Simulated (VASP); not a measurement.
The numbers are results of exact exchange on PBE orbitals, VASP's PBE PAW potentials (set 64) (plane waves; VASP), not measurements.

Input for VASP

### KPOINTS
```
Regular mesh
0
Gamma
  4 4 4
```

**POSCAR**
```
Ge
1
    0.0000000000     2.8662280000     2.8662280000
    2.8662280000     0.0000000000     2.8662280000
    2.8662280000     2.8662280000     0.0000000000
Ge
2
Direct
  0.0000000000   0.0000000000   0.0000000000
  0.2500000000   0.2500000000   0.2500000000
```

INCAR:
```
PRECFOCK = Normal
LHFCALC = .True.
SYSTEM = Ge
ISMEAR = 0
LASPH = .True.   # aspherical one-centre terms
PREC = Normal
ALGO = Eigenval
ISYM = 3
AGGAC = 0.0
SIGMA = 0.01
ALDAC = 0.0
NELM = 1
LREAL = .False.
AEXX = 1.0
EDIFF = 1E-8   # SCF stop (eV)
ENCUT = 500
LWAVE = .False.
LCHARG = .False.
GGA = PE   # PBE
```

POTCAR, in this order: Ge_d_GW (PBE.64 set). Program: vasp_std. Read from the step before: WAVECAR.

Output of the run:

**OSZICAR**
```
       N       E                     dE             d eps       ncg     rms          rms(c)
EIG:   1    -0.162019085573E+02   -0.16202E+02    0.00000E+00     0   0.000E+00
   1 F= -.16201909E+02 E0= -.16201788E+02  d E =-.241035E-03
```

### OUTCAR
```
------------------------ aborting loop because EDIFF is reached ----------------------------------------
  volume of cell :       47.09
      direct lattice vectors                 reciprocal lattice vectors
     0.000000000  2.866228000  2.866228000    -0.174445299  0.174445299  0.174445299
     2.866228000  0.000000000  2.866228000     0.174445299 -0.174445299  0.174445299
     2.866228000  2.866228000  0.000000000     0.174445299  0.174445299 -0.174445299
 POSITION                                       TOTAL-FORCE (eV/Angst)
 -----------------------------------------------------------------------------------
      0.00000      0.00000      0.00000        -0.000000     -0.000000     -0.000000
      1.43311      1.43311      1.43311         0.000000      0.000000      0.000000
 -----------------------------------------------------------------------------------
    total drift:                                0.000000     -0.000000      0.000000
  FREE ENERGIE OF THE ION-ELECTRON SYSTEM (eV)
  ---------------------------------------------------
  free  energy   TOTEN  =       -16.2019085573 eV

  energy  without entropy=      -16.2016675226  energy(sigma->0) =      -16.20178804

  exchange ACFDT corr.  =        -0.03048149  see jH, gK, PRB 81, 115126
```
(Selected blocks of OUTCAR.)

File OUTCAR:
```
 val. band max:        3.7868324496   @ k =   0.0000   0.0000   0.0000

 cond. band min:       6.5677705998   @ k =   0.5000   0.0000   0.0000


 Fermi energy:         2.6775925346

 k-point     1 :       0.0000    0.0000    0.0000
  band No.  band energies     occupation
      1     -37.1005      2.00000
      2     -37.1005      2.00000
      3     -37.1005      2.00000
      4     -37.0609      2.00000
      5     -37.0609      2.00000
      6     -36.8963      2.00000
      7     -36.8963      2.00000
      8     -36.8963      2.00000
      9     -36.8696      2.00000
     10     -36.8696      2.00000
     11     -16.5012      2.00000
     12       3.7868      2.00000
     13       2.2644      1.33390
     14       2.2644      1.33389
     15       2.2668      1.33221
     16       9.4407      0.00000
     17       9.4407      0.00000
     18       9.4407      0.00000

 k-point     2 :       0.2500    0.0000    0.0000
  band No.  band energies     occupation
      1     -37.1169      2.00000
      2     -37.1169      2.00000
      3     -37.0941      2.00000
      4     -37.0371      2.00000
      5     -37.0371      2.00000
      6     -36.9068      2.00000
      7     -36.9068      2.00000
      8     -36.9012      2.00000
      9     -36.8639      2.00000
     10     -36.8639      2.00000
     11     -15.4790      2.00000
     12      -4.7984      2.00000
     13       0.3173      2.00000
     14       0.3174      2.00000
     15       7.1160      0.00000
     16      10.7806      0.00000
     17      10.7806      0.00000
     18      13.2002      0.00000

 k-point     3 :       0.5000    0.0000    0.0000
  band No.  band energies     occupation
      1     -37.1245      2.00000
      2     -37.1245      2.00000
      3     -37.0874      2.00000
      4     -37.0250      2.00000
      5     -37.0250      2.00000
      6     -36.9102      2.00000
      7     -36.9102      2.00000
      8     -36.9066      2.00000
      9     -36.8626      2.00000
...
```

This step gives the exact-exchange energy only, with no correlation energy. Orbitals and occupations are kept from PBE, which closes the gap of Ge here: at Γ it fills the singly degenerate band 12 and leaves the threefold valence top (bands 13 to 15) partly empty. With exact exchange band 12 lies above those three, so the filling is not that of the insulating ground state, and the printed band edges do not give a gap.

The compound is Ge in the diamond structure. This cell is one point of a volume scan, at 1.04 of the reference volume. The k-mesh is coarse (spacing up to 0.47 per Å, 2π included), so the numbers may not be converged in it.
